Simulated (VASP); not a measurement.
# Ga4Sb3P (Cm) in VASP: single point with PBE

Aim: the single point of Ga4Sb3P with PBE.

Program: VASP 6.6.1. These are calculated values, not measurements. Logs are shortened: lines on timing, memory, paths and dates and some standing lists are left out, and cuts for length are marked.

**1. The cell of the first run**

Symmetry: Cm, No. 8, monoclinic system. Conventional cell: a = 14.135 Å, b = 4.275 Å, c = 7.395 Å, α = 90.00°, β = 100.11°, γ = 90.00°. P (site symmetry m) has 4 Ga at 2.40 to 2.51 Å within 3.2 Å. Within 3.5 Å of Sb (site symmetry m) lie 4 Ga at 2.67 to 2.74 Å. Sb (site symmetry m) has 4 Ga at 2.63 to 2.69 Å within 3.5 Å. Sb (site symmetry m) has 4 Ga at 2.64 to 2.68 Å within 3.5 Å. Within 3.3 Å of Ga (site symmetry m) lie 2 P at 2.51 Å and 2 Sb at 2.68 to 2.74 Å. Within 3.2 Å of Ga (site symmetry m) lie 1 P at 2.43 Å and 3 Sb at 2.69 Å. Ga (site symmetry m) has 1 P at 2.40 Å and 3 Sb at 2.65 to 2.66 Å within 3.2 Å. Ga (site symmetry m) has 4 Sb at 2.63 to 2.67 Å within 3.5 Å.

**2. Single point, PBE**

INCAR reads:

```
PREC = Accurate
ENCUT = 520
EDIFF = 1E-6
ISMEAR = -1
SIGMA = 0.02
LREAL = F
LASPH = T
NELM = 60
ALGO = Normal
ISIF = 2
LWAVE = F
LCHARG = F
GGA = PE
NBANDS = 46
```

KPOINTS reads:

```
Automatic mesh
0
Gamma
  6 6 4
```

POSCAR reads:

```
Ga4Sb3P
1.0
    7.0675476478     -2.1373486257     -0.0061269925
    7.0675476478      2.1373486257     -0.0061269925
   -1.2913103912      0.0000000000      7.2811504815
P Sb Ga
1 3 4
Direct
   -0.0008965879     -0.0008965879     -0.0006249512
    0.5010216442      0.5010216442      0.4998361219
    0.7481543366      0.7481543366      0.2411225160
    0.2517261588      0.2517261588      0.7605369429
    0.4443328876      0.4443328876      0.8356209055
    0.9416239521      0.9416239521      0.2905626176
    0.1714593349      0.1714593349      0.0601150687
    0.6925782737      0.6925782737      0.5628307786
```

Potentials or basis: VASP PAW PBE potentials, release 64 (P, Sb, Ga_d).

The run is started by

```sh
$ cat potpaw_PBE.64/P/POTCAR potpaw_PBE.64/Sb/POTCAR potpaw_PBE.64/Ga_d/POTCAR > POTCAR
$ mpirun -np 1 vasp_std > vasp.out
```

OUTCAR:

```text
PREC = Accurate
   ENCUT = 520
   EDIFF = 1E-6
   ISMEAR = -1
   LREAL = F
   LASPH = T
   NELM = 60
   ISIF = 2
   GGA = PE

 ion  position               nearest neighbor table
   1  0.999  0.999  0.999-   7 2.40   6 2.43   5 2.51   5 2.51
   2  0.501  0.501  0.500-   8 2.67   6 2.69   6 2.69   5 2.74
   3  0.748  0.748  0.241-   8 2.63   7 2.65   7 2.65   6 2.69
   4  0.252  0.252  0.761-   8 2.64   8 2.64   7 2.66   5 2.68
   5  0.444  0.444  0.836-   1 2.51   1 2.51   4 2.68   2 2.74
   6  0.942  0.942  0.291-   1 2.43   2 2.69   2 2.69   3 2.69
   7  0.171  0.171  0.060-   1 2.40   3 2.65   3 2.65   4 2.66
   8  0.693  0.693  0.563-   3 2.63   4 2.64   4 2.64   2 2.67

  LATTYP: Found a base centered monoclinic cell.
 ALAT       =    14.1351006072
 B/A-ratio  =     0.3024171791
 C/A-ratio  =     0.5231494974
 COS(beta)  =    -0.1754783362

  Lattice vectors:

 A1 = (   7.0675476478,  -2.1373486257,  -0.0061269925)
 A2 = (   7.0675476478,   2.1373486257,  -0.0061269925)
 A3 = (  -1.2913103912,   0.0000000000,   7.2811504815)

Analysis of symmetry for initial positions (statically):
=====================================================================
 Subroutine PRICEL returns:
 Original cell was already a primitive cell.

 Routine SETGRP: Setting up the symmetry group for a
 base centered monoclinic supercell.

 Subroutine GETGRP returns: Found  2 space group operations
 (whereof  2 operations were pure point group operations)
 out of a pool of  4 trial point group operations.

The static configuration has the point symmetry C_1h.

Analysis of symmetry for dynamics (positions and initial velocities):
=====================================================================
 Subroutine PRICEL returns:
 Original cell was already a primitive cell.

 Routine SETGRP: Setting up the symmetry group for a
 base centered monoclinic supercell.

 Subroutine GETGRP returns: Found  2 space group operations
 (whereof  2 operations were pure point group operations)
 out of a pool of  4 trial point group operations.

The dynamic configuration has the point symmetry C_1h.

 Subroutine INISYM returns: Found  2 space group operations
 (whereof  2 operations are pure point group operations),
 and found     1 'primitive' translations

----------------------------------------------------------------------------------------

                                     Primitive cell

  volume of cell :     219.9416

  direct lattice vectors                    reciprocal lattice vectors
     7.067547648 -2.137348626 -0.006126993     0.070756776 -0.233934696  0.012548698
     7.067547648  2.137348626 -0.006126993     0.070756776  0.233934696  0.012548698
    -1.291310391  0.000000000  7.281150482     0.000119082  0.000000000  0.137362052

  length of vectors
     7.383666192  7.383666192  7.394770778     0.244723176  0.244723176  0.137362104

  position of ions in fractional coordinates (direct lattice)
     0.999103412  0.999103412  0.999375049
     0.501021644  0.501021644  0.499836122
     0.748154337  0.748154337  0.241122516
     0.251726159  0.251726159  0.760536943
     0.444332888  0.444332888  0.835620906
     0.941623952  0.941623952  0.290562618
     0.171459335  0.171459335  0.060115069
     0.692578274  0.692578274  0.562830779

  ion indices of the primitive-cell ions
   primitive index   ion index
                 1           1
                 2           2
                 3           3
                 4           4
                 5           5
                 6           6
                 7           7
                 8           8

----------------------------------------------------------------------------------------

 KPOINTS: Automatic mesh

Automatic generation of k-mesh.
 Grid dimensions read from file:
 generate k-points for:    6    6    4

 Generating k-lattice:

  Cartesian coordinates                     Fractional coordinates (reciprocal lattice)
     0.011792796 -0.038989116  0.002091450     0.166666667  0.000000000 -0.000000000
     0.011792796  0.038989116  0.002091450     0.000000000  0.166666667 -0.000000000
     0.000029770  0.000000000  0.034340513     0.000000000  0.000000000  0.250000000

  Length of vectors
     0.040787196  0.040787196  0.034340526

  Shift w.r.t. Gamma in fractional coordinates (k-lattice)
     0.000000000  0.000000000  0.000000000

 Subroutine IBZKPT returns following result:
 ===========================================

 Found     47 irreducible k-points:

 Following reciprocal coordinates:
            Coordinates               Weight
  0.000000  0.000000  0.000000      1.000000
  0.166667  0.000000  0.000000      4.000000
  0.333333 -0.000000  0.000000      4.000000
  0.500000  0.000000  0.000000      2.000000
  0.166667  0.166667  0.000000      2.000000
  0.333333  0.166667  0.000000      4.000000
[... 16 lines left out ...]
 -0.333333  0.166667  0.250000      4.000000
 -0.166667  0.166667  0.250000      4.000000
 [... further k-points ...]
   k-points           NKPTS =     47   k-points in BZ     NKDIM =     47   number of bands    NBANDS=     46
   number of dos      NEDOS =    301   number of ions     NIONS =      8
   total plane-waves  NPLWV = 175616
   dimension x,y,z NGX =    56 NGY =   56 NGZ =   56
   dimension x,y,z NGXF=   112 NGYF=  112 NGZF=  112
   ions per type =               1   3   4
   NGX,Y,Z   is equivalent  to a cutoff of  12.61, 12.61, 12.59 a.u.
   NGXF,Y,Z  is equivalent  to a cutoff of  25.22, 25.22, 25.18 a.u.
 SYSTEM =  unknown system
   PREC   = accura    normal or accurate (medium, high low for compatibility)
   ISTART =      0    job   : 0-new  1-cont  2-samecut
   ICHARG =      2    charge: 1-file 2-atom 10-const
   ISPIN  =      1    spin polarized calculation?
   LNONCOLLINEAR =      F non collinear calculations
   LSORBIT =      F    spin-orbit coupling
   LASPH  =      T    aspherical Exc in radial PAW
   ENCUT  =  520.0 eV  38.22 Ry    6.18 a.u.  13.73 13.73 13.75*2*pi/ulx,y,z
   NELM   =     60;   NELMIN=  2; NELMDL= -5     # of ELM steps
   EDIFF  = 0.1E-05   stopping-criterion for ELM
   LREAL  =      F    real-space projection
   EDIFFG = 0.1E-04   stopping-criterion for IOM
   NSW    =      0    number of steps for IOM
   IBRION =     -1    ionic relax: 0-MD 1-quasi-New 2-CG
   NFREE  =      0    steps in history (QN), initial steepest desc. (CG)
   ISIF   =      2    stress and relaxation
   ISYM   =      2    0-nonsym 1-usesym 2-fastsym
   POTIM  = 0.5000    time-step for ionic-motion
   TEBEG  =    0.0;   TEEND  =   0.0 temperature during run
   PSTRESS=    0.0 pullay stress
   NELECT =      72.0000    total number of electrons
   NUPDOWN=      -1.0000    fix difference up-down
   EMIN   =  10.00;   EMAX   =-10.00  energy-range for DOS
   EFERMI =   0.00;   METHOD = LEGACY
   ISMEAR =    -1;   SIGMA  =   0.02  broadening in eV -4-tet -1-fermi 0-gaus
   EFERMI_NEDOS =   21; number of points for ismear=-14 and -15
   IALGO  =     38    algorithm
   IMIX   =      4    mixing-type and parameters
     AMIX     =   0.40;   BMIX     =  1.00
     AMIX_MAG =   1.60;   BMIX_MAG =  1.00
  volume/ion in A,a.u.               =      27.49       185.53
  Fermi-wavevector in a.u.,A,eV,Ry     =   1.128279  2.132138 17.320404  1.273014
  Thomas-Fermi vector in A             =   2.264969
   LORBIT       =      0    0 simple, 1 ext, 2 COOP (PROOUT), +10 PAW based schemes
   GGA     = PE    functional components
   LHFCALC =     F    Hartree Fock is set to
   AEXX    =    0.0000 exact exchange contribution
   IVDW    =     0    specifies the selected vdW correction
   LEPSILON=     F    determine dielectric tensor
   LRPA    =     F    only Hartree local field effects (RPA)
 non-spin polarized calculation
  energy-cutoff  :      520.00
  volume of cell :      219.94
 maximum number of plane-waves:      5950
   NGX = 27   NGY = 27   NGZ = 27

 number of electron      72.0000006 magnetization

 Free energy of the ion-electron system (eV)
  ---------------------------------------------------
  ext. energy  EPLUGINS =         0.00000000
  ---------------------------------------------------
  free energy    TOTEN  =       -30.88723590 eV

  energy without entropy =      -30.88689925  energy(sigma->0) =      -30.88706758

 E-fermi :   4.5975     XC(G=0):  -9.0916

 val. band max:        4.5547720143   @ k =   0.0000   0.0000   0.0000
 cond. band min:       4.6329793694   @ k =   0.0000   0.0000   0.0000
 fundamental gap:      0.0782073551
 Fermi energy:         4.5974516629

 k-point     1 :       0.0000    0.0000    0.0000
  band No.  band energies     occupation
      1     -10.6024      2.00000
      2     -10.5927      2.00000
      3     -10.5711      2.00000
      4     -10.5508      2.00000
      5     -10.5298      2.00000
      6     -10.4546      2.00000
[... 38 lines left out ...]
     45       8.4022      0.00000
     46       8.5452      0.00000

 k-point     2 :       0.1667    0.0000    0.0000
  band No.  band energies     occupation
      1     -10.6020      2.00000
      2     -10.5924      2.00000
      3     -10.5723      2.00000
      4     -10.5490      2.00000
      5     -10.5313      2.00000
      6     -10.4519      2.00000
[... 38 lines left out ...]
     45       8.3477      0.00000
     46       8.6112      0.00000

 k-point     3 :       0.3333   -0.0000    0.0000
  band No.  band energies     occupation
      1     -10.6058      2.00000
      2     -10.5921      2.00000
      3     -10.5708      2.00000
      4     -10.5444      2.00000
      5     -10.5341      2.00000
      6     -10.4483      2.00000
[... 38 lines left out ...]
     45       9.0318      0.00000
     46       9.2817      0.00000

 k-point     4 :       0.5000    0.0000    0.0000
  band No.  band energies     occupation
      1     -10.6091      2.00000
      2     -10.5918      2.00000
      3     -10.5693      2.00000
      4     -10.5414      2.00000
      5     -10.5355      2.00000
      6     -10.4484      2.00000
[... 920 lines left out ...]
     45       8.7793      0.00000
     46       9.0138      0.00000

 k-point    23 :      -0.3333    0.1667    0.2500
  band No.  band energies     occupation
      1     -10.6095      2.00000
      2     -10.5924      2.00000
      3     -10.5692      2.00000
      4     -10.5415      2.00000
      5     -10.5357      2.00000
      6     -10.4478      2.00000
[... 38 lines left out ...]
     45       9.0779      0.00000
     46       9.4184      0.00000

 k-point    24 :      -0.1667    0.1667    0.2500
  band No.  band energies     occupation
      1     -10.6060      2.00000
      2     -10.5924      2.00000
      3     -10.5706      2.00000
      4     -10.5444      2.00000
      5     -10.5342      2.00000
      6     -10.4486      2.00000
[... 38 lines left out ...]
     45       8.8296      0.00000
     46       9.3516      0.00000

 [... further k-points ...]
[... 5 lines left out ...]
  --------------------------------------------------------------------------------------
  -------------------------------------------------------------------------------------
  Total        0.0886588      0.1097127      0.0960577      0.0000000      0.0000000      0.0016146
  in kB        0.6458402      0.7992084      0.6997383      0.0000000      0.0000000      0.0117616
  external PRESSURE =       0.7149290 kB  Pullay stress =       0.0000000 kB

 VOLUME and BASIS-vectors are now :
 -----------------------------------------------------------------------------
  energy-cutoff  :      520.00
  volume of cell :      219.94
      direct lattice vectors                 reciprocal lattice vectors
     7.067547648 -2.137348626 -0.006126993     0.070756776 -0.233934696  0.012548698
     7.067547648  2.137348626 -0.006126993     0.070756776  0.233934696  0.012548698
    -1.291310391  0.000000000  7.281150482     0.000119082  0.000000000  0.137362052

 POSITION                                       TOTAL-FORCE (eV/Angst)
 -----------------------------------------------------------------------------------
     12.83192      0.00000      7.26436         0.002719      0.000000      0.002394
      6.43655      0.00000      3.63324        -0.000038      0.000000      0.001321
     10.26387      0.00000      1.74648         0.001160      0.000000     -0.000653
      2.57608      0.00000      5.53450        -0.001139      0.000000      0.002773
      5.20164      0.00000      6.07884         0.003023      0.000000      0.002812
     12.93474      0.00000      2.10409         0.002677      0.000000     -0.006866
      2.34597      0.00000      0.43561        -0.008618      0.000000     -0.002162
      9.06287      0.00000      4.08957         0.000217      0.000000      0.000381
 -----------------------------------------------------------------------------------
    total drift:                                0.000146     -0.000000     -0.000324

  FREE ENERGIE OF THE ION-ELECTRON SYSTEM (eV)
  ---------------------------------------------------
  free  energy   TOTEN  =       -30.8872358980 eV

  energy  without entropy=      -30.8868992524  energy(sigma->0) =      -30.88706758
```

Run time: 12 min. Hardware: 1 thread of Intel Xeon Platinum 8375C at 2.90GHz (Ice Lake), shared host; peak memory 0.65 GiB.

Results:

```yaml
Free_energy: -30.8872 eV
Pressure: 0.1 GPa
Largest_force: 0.009 eV/Å
Band_gap_on_the_k_mesh: 0.08 eV
```

Forces on the atoms (eV/Å):
```
P    0.003  0.000  0.002
Sb   0.000  0.000  0.001
Sb   0.001  0.000 -0.001
Sb  -0.001  0.000  0.003
Ga   0.003  0.000  0.003
Ga   0.003  0.000 -0.007
Ga  -0.009  0.000 -0.002
Ga   0.000  0.000  0.000
```

Levels at points of the mesh, in eV from the valence-band top:
```tsv
k point	band 33	band 34	band 35	band 36	band 37	band 38	band 39	band 40
(0.00, 0.00, 0.00)	-1.01	-0.37	-0.15	0.00	0.08	0.68	1.47	1.90
(0.50, 0.00, 0.00)	-2.68	-2.39	-1.85	-1.49	2.25	2.28	2.38	2.56
(0.50, 0.50, 0.00)	-1.03	-0.61	-0.41	-0.40	0.12	0.69	1.07	1.23
(0.00, 0.00, 0.50)	-1.42	-1.09	-1.06	-0.86	1.10	1.90	2.12	2.16
(0.50, 0.00, 0.50)	-2.16	-1.73	-1.15	-1.09	0.43	1.03	1.22	1.53
(0.50, 0.50, 0.50)	-1.97	-1.64	-0.89	-0.41	0.90	1.71	1.85	1.86
```

Caveat: spin-orbit coupling is left out, which moves the levels of the heavy elements.
